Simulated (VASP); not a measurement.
Level of theory: PBE GGA, VASP's PBE PAW potentials (set 64) (plane waves; VASP 6.6.1).

Input for VASP

File KPOINTS:
```
Regular mesh
0
Gamma
16 16 16
```

INCAR:
```
# general
SYSTEM  = Fe
PREC    = Single
ENCUT   = 400
LREAL   = .FALSE.
LASPH   = .TRUE.   # aspherical one-centre terms

# electronic loop
EDIFF   = 1E-6   # SCF stop (eV)
NELM    = 100   # most electronic steps
ALGO    = Normal   # blocked Davidson
LMAXMIX = 4

# smearing
ISMEAR  = 1   # Methfessel-Paxton
SIGMA   = 0.1

# functional
GGA     = PE

# spin
ISPIN   = 2   # spin-polarised
MAGMOM  = 2.5

# ions
ISIF    = 2   # forces and stress, cell fixed

# output
LWAVE   = .FALSE.
LCHARG  = .FALSE.
LORBIT  = 10
```

POSCAR:
```
Fe
2.9472820
 -0.4820295445   0.4753013115   0.5000000000
  0.4820295445  -0.4753013115   0.5000000000
  0.4820295445   0.4753013115  -0.5000000000
Fe
1
direct
  0.0000000000   0.0000000000   0.0000000000
```

POTCAR, in this order: Fe (PBE.64 set). Program: vasp_std.

Output

OSZICAR:
```
       N       E                     dE             d eps       ncg     rms          rms(c)
DAV:   1     0.116898554229E+02    0.11690E+02   -0.35096E+03 23710   0.876E+02
DAV:   2    -0.900420739466E+01   -0.20694E+02   -0.19300E+02 22554   0.115E+02
DAV:   3    -0.923866778686E+01   -0.23446E+00   -0.23335E+00 25042   0.167E+01
DAV:   4    -0.923977944898E+01   -0.11117E-02   -0.11116E-02 24789   0.108E+00
DAV:   5    -0.923979017542E+01   -0.10726E-04   -0.10726E-04 24346   0.949E-02    0.110E+01
DAV:   6    -0.832001531823E+01    0.91977E+00   -0.13883E+01 23690   0.588E+01    0.585E+00
DAV:   7    -0.823747405423E+01    0.82541E-01   -0.97921E-01 23643   0.151E+01    0.332E+00
DAV:   8    -0.823425032152E+01    0.32237E-02   -0.11101E-02 27144   0.888E-01    0.148E+00
DAV:   9    -0.822758099699E+01    0.66693E-02   -0.13615E-02 28327   0.102E+00    0.425E-01
DAV:  10    -0.822816552762E+01   -0.58453E-03   -0.92708E-04 23578   0.374E-01    0.151E-01
DAV:  11    -0.822828496261E+01   -0.11943E-03   -0.78908E-04 26653   0.292E-01    0.434E-02
DAV:  12    -0.822829608996E+01   -0.11127E-04   -0.82446E-06 25647   0.435E-02    0.167E-02
DAV:  13    -0.822830033009E+01   -0.42401E-05   -0.57676E-06 17913   0.243E-02    0.125E-02
DAV:  14    -0.822829836793E+01    0.19622E-05   -0.14069E-06 11305   0.150E-02    0.216E-03
DAV:  15    -0.822829876445E+01   -0.39652E-06   -0.43642E-08 11230   0.297E-03
   1 F= -.82282988E+01 E0= -.82283270E+01  d E =0.846693E-04  mag=     2.2683
```

### OUTCAR
```
------------------------ aborting loop because EDIFF is reached ----------------------------------------
  FORCE on cell =-STRESS in cart. coord.  units (eV):
  Direction    XX          YY          ZZ          XY          YZ          ZX
  --------------------------------------------------------------------------------------
  Total       -0.3983849     -0.2240921     -0.6591122      0.0000000      0.0000000      0.0000000
  in kB      -54.4096188    -30.6054930    -90.0185927      0.0000000      0.0000000      0.0000000
  external PRESSURE =     -58.3445681 kB  Pullay stress =       0.0000000 kB
  volume of cell :       11.73
      direct lattice vectors                 reciprocal lattice vectors
    -1.420677000  1.400847000  1.473641000     0.000000000  0.356926916  0.339295663
     1.420677000 -1.400847000  1.473641000     0.351944883  0.000000000  0.339295663
     1.420677000  1.400847000 -1.473641000     0.351944883  0.356926916  0.000000000
 POSITION                                       TOTAL-FORCE (eV/Angst)
 -----------------------------------------------------------------------------------
      0.00000      0.00000      0.00000         0.000000     -0.000000      0.000000
 -----------------------------------------------------------------------------------
    total drift:                               -0.000000      0.000000      0.000000
  FREE ENERGIE OF THE ION-ELECTRON SYSTEM (eV)
  ---------------------------------------------------
  free  energy   TOTEN  =        -8.2282987645 eV

  energy  without entropy=       -8.2283834337  energy(sigma->0) =       -8.22832699

 total charge

# of ion       s       p       d       tot
------------------------------------------
    1        0.474   0.513   6.216   7.203

 magnetization (x)

# of ion       s       p       d       tot
------------------------------------------
    1       -0.014  -0.054   2.338   2.270
```
(Selected blocks of OUTCAR.)

The crystal is ferromagnetic Fe in the bcc structure, with the cell strained to orthorhombic (space group Immm). The cell was not relaxed at this level. The run is one of a series of settings (PREC = Single against the base run), some of them coarse on purpose.
